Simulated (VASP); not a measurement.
# ZnO (space group F-43m): computed properties

Method: r2SCAN meta-GGA, VASP's PBE PAW potentials (set 64) (plane waves; VASP).

- space group: F-43m (216)
- cell: a = b = c = 4.562 Å, α = β = γ = 90.00°
- volume per atom: 11.87 Å³/atom
- band gap (over mesh and band path): 1.12 eV
- smallest direct gap (over mesh and band path): 1.12 eV
- band-edge character: direct, Γ to Γ
- density: 5.69 g/cm³
- mean ε∞ (independent particles): 4.43

```cif
data_O4Zn4
_chemical_formula_sum 'Zn4 O4'
_space_group_name_H-M_alt 'F-43m'
_space_group_IT_number 216
_space_group_name_Hall 'F -4 2 3'
_cell_length_a 4.56210
_cell_length_b 4.56210
_cell_length_c 4.56210
_cell_angle_alpha 90.000
_cell_angle_beta 90.000
_cell_angle_gamma 90.000
loop_
_atom_site_label
_atom_site_type_symbol
_atom_site_symmetry_multiplicity
_atom_site_Wyckoff_symbol
_atom_site_fract_x
_atom_site_fract_y
_atom_site_fract_z
_atom_site_occupancy
Zn1 Zn 4 a 0.00000 0.00000 0.00000 1
O1 O 4 c 0.25000 0.25000 0.25000 1
```
(The calculation used a cell of 2 atoms; values per cell refer to that cell.)

The structure comes from a computed database's ZnO entry (F-43m); how it stands against other phases isn't given here. It was relaxed first. Symmetry was kept, so distortions that lower it aren't found.
